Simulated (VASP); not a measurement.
Calculation: PBEsol GGA, VASP's PBE PAW potentials (set 64) (plane waves; VASP).

Input for VASP

### INCAR
```
ALGO = Normal   # blocked Davidson
LREAL = .FALSE.
NELM = 100   # most electronic steps
SIGMA = 0.01
EDIFF = 1E-6   # SCF stop (eV)
GGA = PS   # PBEsol
LWAVE = .FALSE.
LORBIT = 11   # lm-projected
ISPIN = 2
PREC = Accurate
SYSTEM = ZrFeF6
LMAXMIX = 4   # l cut-off of mixed one-centre charges
ISMEAR = -1
ENCUT = 400   # plane-wave cut-off (eV)
LASPH = .TRUE.
ISIF = 2   # forces and stress, cell fixed
LCHARG = .FALSE.
```

**KPOINTS**
```
K-points
0
gamma
 3 3 3
```

### POSCAR
```
ZrFeF6
1
    2.8755720000     1.6602120000     4.6787270000
   -2.8755720000     1.6602120000     4.6787270000
    0.0000000000    -3.3204240000     4.6787270000
Zr Fe F
1 1 6
Direct
  0.5000000000   0.5000000000   0.5000000000
  0.0000000000   0.0000000000   0.0000000000
  0.6733200000   0.2572970000   0.8225600000
  0.3266800000   0.7427030000   0.1774400000
  0.8225600000   0.6733200000   0.2572970000
  0.1774400000   0.3266800000   0.7427030000
  0.2572970000   0.8225600000   0.6733200000
  0.7427030000   0.1774400000   0.3266800000
```

POTCAR, in this order: Zr_sv Fe F (PBE.64 set). Program: vasp_std. The INCAR's line for the spin-polarised start is left out here.

Output

**OSZICAR**
```
       N       E                     dE             d eps       ncg     rms          rms(c)
DAV:   1     0.633396470869E+03    0.63340E+03   -0.28273E+04   936   0.129E+03
DAV:   2     0.181472427615E+00   -0.63321E+03   -0.60971E+03  1199   0.394E+02
DAV:   3    -0.579285491527E+02   -0.58110E+02   -0.57023E+02  1249   0.135E+02
DAV:   4    -0.603990112618E+02   -0.24705E+01   -0.24595E+01  1473   0.252E+01
DAV:   5    -0.605242816935E+02   -0.12527E+00   -0.12514E+00  1316   0.346E+00    0.296E+01
DAV:   6    -0.540479107624E+02    0.64764E+01   -0.36482E+01  1316   0.475E+01    0.215E+01
DAV:   7    -0.538813586758E+02    0.16655E+00   -0.35907E+00  1258   0.220E+01    0.125E+01
DAV:   8    -0.537712105316E+02    0.11015E+00   -0.47311E-01  1458   0.444E+00    0.613E+00
DAV:   9    -0.537499115270E+02    0.21299E-01   -0.12341E-01  1442   0.299E+00    0.137E+00
DAV:  10    -0.537986475899E+02   -0.48736E-01   -0.45912E-01  1263   0.192E+00    0.519E+00
DAV:  11    -0.537043625679E+02    0.94285E-01   -0.15134E-01  1165   0.174E+00    0.293E+00
DAV:  12    -0.537348369954E+02   -0.30474E-01   -0.20606E-02  1286   0.108E+00    0.442E+00
DAV:  13    -0.537329409582E+02    0.18960E-02   -0.17056E-03  1291   0.167E-01    0.484E+00
DAV:  14    -0.537324695637E+02    0.47139E-03   -0.38265E-02  1188   0.109E+00    0.277E+00
DAV:  15    -0.537379257665E+02   -0.54562E-02   -0.21019E-02  1219   0.752E-01    0.112E+00
DAV:  16    -0.537478743619E+02   -0.99486E-02   -0.85410E-03  1210   0.547E-01    0.427E-01
DAV:  17    -0.537512444664E+02   -0.33701E-02   -0.12504E-03  1206   0.236E-01    0.242E-01
DAV:  18    -0.537516705776E+02   -0.42611E-03   -0.39338E-03  1254   0.357E-01    0.119E-01
DAV:  19    -0.537518035088E+02   -0.13293E-03   -0.15962E-04  1137   0.745E-02    0.122E-01
DAV:  20    -0.537517290683E+02    0.74440E-04   -0.84905E-05  1210   0.843E-02    0.552E-02
DAV:  21    -0.537517236836E+02    0.53846E-05   -0.50689E-05  1180   0.556E-02    0.101E-02
DAV:  22    -0.537517249984E+02   -0.13148E-05   -0.35793E-06   836   0.156E-02    0.433E-03
DAV:  23    -0.537517251550E+02   -0.15658E-06   -0.13730E-06   560   0.743E-03
   1 F= -.53751725E+02 E0= -.53750613E+02  d E =-.222403E-02  mag=     4.0000
```

### OUTCAR
```
------------------------ aborting loop because EDIFF is reached ----------------------------------------
  FORCE on cell =-STRESS in cart. coord.  units (eV):
  Direction    XX          YY          ZZ          XY          YZ          ZX
  --------------------------------------------------------------------------------------
  Total      -12.3960135    -12.3960095    -11.9776176      0.0000001     -0.0000000      0.0000000
  in kB     -148.1923802   -148.1923323   -143.1905226      0.0000013     -0.0000000      0.0000000
  external PRESSURE =    -146.5250784 kB  Pullay stress =       0.0000000 kB
  volume of cell :      134.02
      direct lattice vectors                 reciprocal lattice vectors
     2.875572000  1.660212000  4.678727000     0.173878449  0.100388786  0.071244450
    -2.875572000  1.660212000  4.678727000    -0.173878449  0.100388786  0.071244450
     0.000000000 -3.320424000  4.678727000     0.000000000 -0.200777571  0.071244450
 POSITION                                       TOTAL-FORCE (eV/Angst)
 -----------------------------------------------------------------------------------
      0.00000      0.00000      7.01809         0.000000     -0.000000     -0.000000
      0.00000      0.00000      0.00000         0.000000     -0.000000     -0.000000
      1.19630     -1.18623      8.20264        -0.142398      0.412261     -0.283314
     -1.19630      1.18623      5.83354         0.142398     -0.412261      0.283314
      0.42915      1.62914      8.20264        -0.285829     -0.329451     -0.283314
     -0.42915     -1.62914      5.83354         0.285829      0.329451      0.283314
     -1.62545     -0.44292      8.20264         0.428227     -0.082810     -0.283314
      1.62545      0.44292      5.83354        -0.428227      0.082810      0.283314
 -----------------------------------------------------------------------------------
    total drift:                               -0.000000      0.000000     -0.000000
  FREE ENERGIE OF THE ION-ELECTRON SYSTEM (eV)
  ---------------------------------------------------
  free  energy   TOTEN  =       -53.7517251550 eV

  energy  without entropy=      -53.7495011276  energy(sigma->0) =      -53.75061314

 total charge

# of ion       s       p       d       tot
------------------------------------------
    1        2.163   6.053   1.246   9.462
    2        0.216   0.277   6.005   6.499
    3        1.769   4.368   0.000   6.137
    4        1.769   4.368   0.000   6.137
    5        1.769   4.368   0.000   6.137
    6        1.769   4.368   0.000   6.137
    7        1.769   4.368   0.000   6.137
    8        1.769   4.368   0.000   6.137
--------------------------------------------------
tot         12.994  32.537   7.251  52.783

 magnetization (x)

# of ion       s       p       d       tot
------------------------------------------
    1        0.003   0.003   0.001   0.006
    2        0.014   0.014   3.666   3.694
    3        0.003   0.030   0.000   0.033
    4        0.003   0.030   0.000   0.033
    5        0.003   0.030   0.000   0.033
    6        0.003   0.030   0.000   0.033
    7        0.003   0.030   0.000   0.033
    8        0.003   0.030   0.000   0.033
--------------------------------------------------
tot          0.035   0.198   3.667   3.900
```
(Selected blocks of OUTCAR.)

At this cut-off the stress carries a Pulay error, which pulls relaxed volumes low. The run has a spin-polarised start. The cell holds one Fe atom, so the order is ferromagnetic, and other spin orders were not tried in this run.

The structure comes from a computed database's ZrFeF6 entry; how it stands against other phases isn't given here. The cell was scaled from that entry's and not relaxed, so the pressure and forces are those of a strained cell, not of the compound at rest. The k-mesh is coarse (spacing up to 0.45 per Å, 2π included), so the numbers may not be converged in it. The run is one of a series of settings (GGA = PS, POTCAR Zr_sv Fe F (PBE.64 set) against the base run), some of them coarse on purpose.
